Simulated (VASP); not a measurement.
# EuMg2Sb2 (P1) in VASP: single point with RPBE+U

Aim: the single point of EuMg2Sb2 with RPBE+U.

Program: VASP 6.6.1. These are calculated values, not measurements. Logs are shortened: lines on timing, memory, paths and dates and some standing lists are left out, and cuts for length are marked.

## (1) The cell of the first run

The typed cell holds 5 atoms: a = 4.518 Å, b = 4.651 Å, c = 7.548 Å, α = 89.27°, β = 89.56°, γ = 118.22°.

## (2) Single point, RPBE+U, collinear spin, ferromagnetic start

INCAR reads:

```
  PREC = Accurate
  ENCUT = 520
  EDIFF = 1E-6
  ISMEAR = -5
  SIGMA = 0.1
  LREAL = False
  LASPH = True
  NELM = 150
  ALGO = Normal
  ISIF = 2
  LWAVE = False
  LCHARG = False
  ISPIN = 2
  MAGMOM = 0 0 0 0 6.8
  LORBIT = 11
  LMAXMIX = 6
  LDAU = True
  LDAUTYPE = 2
  LDAUL = -1 -1 3
  LDAUU = 0 0 2.64
  LDAUJ = 0 0 0
  LDAUPRINT = 1
  GGA = RP
  NBANDS = 28
```

KPOINTS reads:

```
Automatic mesh
0
Gamma
  5 5 3
  0.5 0.5 0.5
```

POSCAR reads:

```
EuMg2Sb2
1.0
    4.5176220000      0.0334710000      0.0171330000
   -2.2298250000      4.0819230000      0.0291750000
    0.0281860000      0.0716970000      7.5480080000
Mg Sb Eu
2 2 1
Direct
    0.3288950000      0.6765510000      0.6120400000
    0.6424420000      0.2948830000      0.3714480000
    0.6288650000      0.2355070000      0.7556770000
    0.3999680000      0.7628040000      0.1812120000
    0.0456960000      0.0277270000      0.0031680000
```

Potentials or basis: VASP PAW PBE potentials, release 64 (Mg, Sb, Eu).

Started as:

```console
> cat potpaw_PBE.64/Mg/POTCAR potpaw_PBE.64/Sb/POTCAR potpaw_PBE.64/Eu/POTCAR > POTCAR
> mpirun -np 1 vasp_std > vasp.out
```

OUTCAR:

```text
PREC = Accurate
   ENCUT = 520
   EDIFF = 1E-6
   ISMEAR = -5
   LREAL = False
   LASPH = True
   NELM = 150
   ISIF = 2
   ISPIN = 2
   LORBIT = 11
   GGA = RP

 ion  position               nearest neighbor table
   1  0.329  0.677  0.612-   3 2.56   3 3.02   2 3.09   3 3.13   4 3.27   2 3.30   2 3.32
   2  0.642  0.295  0.371-   4 2.63   3 2.91   1 3.09   4 3.19   1 3.30   1 3.32   4 3.36
   3  0.629  0.236  0.756-   1 2.56   2 2.91   5 2.97   1 3.02   5 3.11   1 3.13   4 3.72
   4  0.400  0.763  0.181-   2 2.63   5 2.78   5 2.89   2 3.19   1 3.27   5 3.32   2 3.36   3 3.72

   5  0.046  0.028  0.003-   4 2.78   4 2.89   3 2.97   3 3.11   4 3.32

  LATTYP: Found a triclinic cell.
 ALAT       =     4.7087819358
 B/A-ratio  =     0.9594367589
 C/A-ratio  =     1.6030475050
 COS(alpha) =     0.0075964299
 COS(beta)  =     0.0199494400
 COS(gamma) =     0.4923530648

  Lattice vectors:

 A1 = (  -2.2877970000,  -4.1153940000,  -0.0463080000)
 A2 = (  -4.5176220000,  -0.0334710000,  -0.0171330000)
 A3 = (  -0.0281860000,  -0.0716970000,  -7.5480080000)

Analysis of symmetry for initial positions (statically):
=====================================================================
 Subroutine PRICEL returns:
 Original cell was already a primitive cell.

 Routine SETGRP: Setting up the symmetry group for a
 triclinic supercell.

 Subroutine GETGRP returns: Found  1 space group operations
 (whereof  1 operations were pure point group operations)
 out of a pool of  2 trial point group operations.

The static configuration has the point symmetry C_1 .

Analysis of symmetry for dynamics (positions and initial velocities):
=====================================================================
 Subroutine PRICEL returns:
 Original cell was already a primitive cell.

 Routine SETGRP: Setting up the symmetry group for a
 triclinic supercell.

 Subroutine GETGRP returns: Found  1 space group operations
 (whereof  1 operations were pure point group operations)
 out of a pool of  2 trial point group operations.

The dynamic configuration has the point symmetry C_1 .

Analysis of structural, dynamic, and magnetic symmetry:
=====================================================================
 Subroutine PRICEL returns:
 Original cell was already a primitive cell.

 Routine SETGRP: Setting up the symmetry group for a
 triclinic supercell.

 Subroutine GETGRP returns: Found  1 space group operations
 (whereof  1 operations were pure point group operations)
 out of a pool of  2 trial point group operations.

The overall configuration has the point symmetry C_1 .

 Subroutine INISYM returns: Found  1 space group operations
 (whereof  1 operations are pure point group operations),
 and found     1 'primitive' translations

----------------------------------------------------------------------------------------

                                     Primitive cell

[... 149 lines left out ...]
  0.0000  0.0002  0.9678 -0.0016  0.0001  0.0017  0.0002
 -0.0059 -0.0001 -0.0016  0.9637  0.0000  0.0066 -0.0000
 -0.0000  0.0062  0.0001  0.0000  0.9569 -0.0005  0.0020
  0.0082  0.0001  0.0017  0.0066 -0.0005  0.9582 -0.0007
  0.0000  0.0003  0.0002 -0.0000  0.0020 -0.0007  0.9624

spin component  2

  0.0024  0.0001  0.0000  0.0018  0.0001 -0.0010  0.0000
  0.0001  0.0033 -0.0000  0.0000 -0.0010 -0.0000  0.0003
  0.0000 -0.0000  0.0007  0.0000 -0.0000 -0.0001 -0.0000
  0.0018  0.0000  0.0000  0.0018  0.0000 -0.0014  0.0000
  0.0001 -0.0010 -0.0000  0.0000  0.0025 -0.0000 -0.0001
 -0.0010 -0.0000 -0.0001 -0.0014 -0.0000  0.0033  0.0000
  0.0000  0.0003 -0.0000  0.0000 -0.0001  0.0000  0.0016

 occupancies and eigenvectors

  o =  0.0001  v =  0.0000  0.0000  0.0000  0.0000  0.0000  0.0000  0.0000  0.5715 -0.0103 -0.0543 -0.8003 -0.0185 -0.1718  0.0039      0.0000  0.0000  0.0000  0.0000  0.0000  0.0000  0.0000  0.0000  0.0000  0.0000  0.0000  0.0000  0.0000  0.0000
  o =  0.0007  v =  0.0000  0.0000  0.0000  0.0000  0.0000  0.0000  0.0000  0.0608  0.0176  0.9956 -0.0368  0.0130  0.0567  0.0083      0.0000  0.0000  0.0000  0.0000  0.0000  0.0000  0.0000  0.0000  0.0000  0.0000  0.0000  0.0000  0.0000  0.0000
  o =  0.0015  v =  0.0000  0.0000  0.0000  0.0000  0.0000  0.0000  0.0000 -0.0349 -0.2990  0.0060  0.0004 -0.2369 -0.0556  0.9220      0.0000  0.0000  0.0000  0.0000  0.0000  0.0000  0.0000  0.0000  0.0000  0.0000  0.0000  0.0000  0.0000  0.0000
  o =  0.0018  v =  0.0000  0.0000  0.0000  0.0000  0.0000  0.0000  0.0000  0.1392 -0.4697  0.0070  0.0875 -0.7826  0.1582 -0.3387      0.0000  0.0000  0.0000  0.0000  0.0000  0.0000  0.0000  0.0000  0.0000  0.0000  0.0000  0.0000  0.0000  0.0000
  o =  0.0020  v =  0.0000  0.0000  0.0000  0.0000  0.0000  0.0000  0.0000 -0.5784 -0.0855  0.0726 -0.2559 -0.1685 -0.7349 -0.1376      0.0000  0.0000  0.0000  0.0000  0.0000  0.0000  0.0000  0.0000  0.0000  0.0000  0.0000  0.0000  0.0000  0.0000
  o =  0.0040  v =  0.0000  0.0000  0.0000  0.0000  0.0000  0.0000  0.0000  0.0147 -0.8250  0.0092  0.0118  0.5499 -0.0211 -0.1270      0.0000  0.0000  0.0000  0.0000  0.0000  0.0000  0.0000  0.0000  0.0000  0.0000  0.0000  0.0000  0.0000  0.0000
  o =  0.0053  v =  0.0000  0.0000  0.0000  0.0000  0.0000  0.0000  0.0000 -0.5606 -0.0401 -0.0206 -0.5338 -0.0087  0.6314  0.0020      0.0000  0.0000  0.0000  0.0000  0.0000  0.0000  0.0000  0.0000  0.0000  0.0000  0.0000  0.0000  0.0000  0.0000
  o =  0.9461  v =  0.5890  0.0051  0.0857  0.4554 -0.0278 -0.6610 -0.0254  0.0000  0.0000  0.0000  0.0000  0.0000  0.0000  0.0000      0.0000  0.0000  0.0000  0.0000  0.0000  0.0000  0.0000  0.0000  0.0000  0.0000  0.0000  0.0000  0.0000  0.0000
  o =  0.9519  v = -0.0347  0.5942 -0.0019 -0.0068 -0.7916 -0.0032  0.1377  0.0000  0.0000  0.0000  0.0000  0.0000  0.0000  0.0000      0.0000  0.0000  0.0000  0.0000  0.0000  0.0000  0.0000  0.0000  0.0000  0.0000  0.0000  0.0000  0.0000  0.0000
  o =  0.9619  v =  0.0765 -0.4183 -0.0172  0.0290 -0.1633  0.0554  0.8879  0.0000  0.0000  0.0000  0.0000  0.0000  0.0000  0.0000      0.0000  0.0000  0.0000  0.0000  0.0000  0.0000  0.0000  0.0000  0.0000  0.0000  0.0000  0.0000  0.0000  0.0000
  o =  0.9655  v = -0.1108 -0.6789  0.1384 -0.0686 -0.5745 -0.0935 -0.4052  0.0000  0.0000  0.0000  0.0000  0.0000  0.0000  0.0000      0.0000  0.0000  0.0000  0.0000  0.0000  0.0000  0.0000  0.0000  0.0000  0.0000  0.0000  0.0000  0.0000  0.0000
  o =  0.9662  v = -0.6417  0.0763  0.6171  0.2757  0.1060 -0.3109  0.1331  0.0000  0.0000  0.0000  0.0000  0.0000  0.0000  0.0000      0.0000  0.0000  0.0000  0.0000  0.0000  0.0000  0.0000  0.0000  0.0000  0.0000  0.0000  0.0000  0.0000  0.0000
  o =  0.9680  v = -0.2064  0.0258 -0.2994 -0.6387  0.0541 -0.6685  0.0967  0.0000  0.0000  0.0000  0.0000  0.0000  0.0000  0.0000      0.0000  0.0000  0.0000  0.0000  0.0000  0.0000  0.0000  0.0000  0.0000  0.0000  0.0000  0.0000  0.0000  0.0000
  o =  0.9693  v =  0.4236  0.0678  0.7090 -0.5506  0.0401  0.0878  0.0291  0.0000  0.0000  0.0000  0.0000  0.0000  0.0000  0.0000      0.0000  0.0000  0.0000  0.0000  0.0000  0.0000  0.0000  0.0000  0.0000  0.0000  0.0000  0.0000  0.0000  0.0000

 number of electron      31.0000001 magnetization       6.9999369

 Free energy of the ion-electron system (eV)
  ---------------------------------------------------
  ext. energy  EPLUGINS =         0.00000000
  ---------------------------------------------------
  free energy    TOTEN  =       -22.77465964 eV

  energy without entropy =      -22.77465964  energy(sigma->0) =      -22.77465964

 E-fermi :   4.8535     XC(G=0):  -8.9745

 val. band max:        4.7878055060   @ k =   0.1000   0.1000   0.1667
 cond. band min:       4.9663689181   @ k =   0.1000   0.5000   0.5000
 fundamental gap:      0.1785634121
 Fermi energy:         4.8534636817

 spin component 1

 k-point     1 :       0.1000    0.1000    0.1667
  band No.  band energies     occupation
      1     -36.0236      1.00000
      2     -15.0740      1.00000
      3     -15.0207      1.00000
      4     -14.9149      1.00000
      5      -5.3736      1.00000
      6      -4.3086      1.00000
[... 1433 lines left out ...]
     26      11.3997      0.00000
     27      11.4519      0.00000

 [... further k-points ...]

 [bands above 27 left out]

------------------------ aborting loop because EDIFF is reached ----------------------------------------

  FORCE on cell =-STRESS in cart. coord.  units (eV):
  Direction    XX          YY          ZZ          XY          YZ          ZX
  --------------------------------------------------------------------------------------
  -------------------------------------------------------------------------------------
  Total        9.9557233      6.3559569      5.3782298     -0.2198324      0.4920912      0.0336074
  in kB      114.1474199     72.8742718     61.6641338     -2.5204899      5.6420749      0.3853262
  external PRESSURE =      82.8952752 kB  Pullay stress =       0.0000000 kB

 VOLUME and BASIS-vectors are now :
 -----------------------------------------------------------------------------
  energy-cutoff  :      520.00
  volume of cell :      139.74
      direct lattice vectors                 reciprocal lattice vectors
     4.517622000  0.033471000  0.017133000     0.220470443  0.120450068 -0.001967418
    -2.229825000  4.081923000  0.029175000    -0.001799148  0.244016274 -0.002311143
     0.028186000  0.071697000  7.548008000    -0.000493485 -0.001216592  0.132498685

 POSITION                                       TOTAL-FORCE (eV/Angst)
 -----------------------------------------------------------------------------------
     -0.00552      2.81652      4.64506         0.068161     -1.856776     -0.488703
      2.25524      1.25182      2.82330         0.039790      1.455036      0.007523
      2.33713      1.03655      5.72150         0.337579      2.564610     -1.050716
      0.11109      3.14009      1.39690         0.536407     -2.979784      2.494959
      0.14470      0.11494      0.02550        -0.981937      0.816914     -0.963062
 -----------------------------------------------------------------------------------
    total drift:                               -0.000094      0.000215     -0.000480

  FREE ENERGIE OF THE ION-ELECTRON SYSTEM (eV)
  ---------------------------------------------------
  free  energy   TOTEN  =       -22.7746596375 eV

  energy  without entropy=      -22.7746596375  energy(sigma->0) =      -22.77465964

 total charge

# of ion       s       p       d       f       tot
--------------------------------------------------
    1        0.186   0.129   0.020   0.000   0.335
    2        0.183   0.128   0.019   0.000   0.330
    3        1.127   1.434   0.016   0.000   2.577
    4        1.137   1.446   0.017   0.000   2.601
    5        2.048   5.793   0.410   6.736  14.988
--------------------------------------------------
tot          4.681   8.930   0.483   6.736  20.830

 magnetization (x)

# of ion       s       p       d       f       tot
--------------------------------------------------
    1        0.000  -0.000  -0.000   0.000   0.000
    2       -0.000  -0.001  -0.000   0.000  -0.001
    3       -0.005  -0.019   0.003   0.000  -0.020
    4       -0.007  -0.022   0.005   0.000  -0.024
    5       -0.011  -0.114   0.080   6.706   6.661
--------------------------------------------------
tot         -0.023  -0.156   0.088   6.706   6.616
```

Run time: 11 min. Hardware: 1 thread of Intel Xeon Platinum 8259CL at 2.50GHz (Skylake/Cascade Lake), shared host; peak memory 0.49 GiB.

What came out:

```
Free energy                                           : -22.7747 eV
Pressure                                              : 8.3 GPa
Largest force                                         : 3.923 eV/Å
Band gap on the k mesh                                : 0.18 eV (least direct gap 0.45 eV)
Net moment                                            : 7.00 μB per cell
Site moments                                          : Mg +0.00, -0.00; Sb -0.02; Eu +6.66 μB
Valence electrons inside the program's atomic spheres : Mg 0.34, 0.33; Sb 2.58, 2.60; Eu 14.99
```

Forces in eV/Å, atoms in the order of the input:
```
Mg   0.068 -1.857 -0.489
Mg   0.040  1.455  0.008
Sb   0.338  2.565 -1.051
Sb   0.536 -2.980  2.495
Eu  -0.982  0.817 -0.963
```

Eigenvalues of the final occupation matrices:
```
    site  spin  trace                         eigenvalues
site 5 f     1   6.73  0.95 0.95 0.96 0.97 0.97 0.97 0.97
site 5 f     2   0.02  0.00 0.00 0.00 0.00 0.00 0.00 0.01
```

Caveat: the stress differs along the axes, from 6 to 11 GPa; the PAW data sets were made with another functional, which shifts forces and pressure a little; spin-orbit coupling is left out, which moves the levels of the heavy elements; a shifted mesh leaves out Γ, where band edges can lie; a cell with one magnetic atom can't hold antiferromagnetic order, which such compounds often take. The state reached can hang on the start; a lower one may exist.
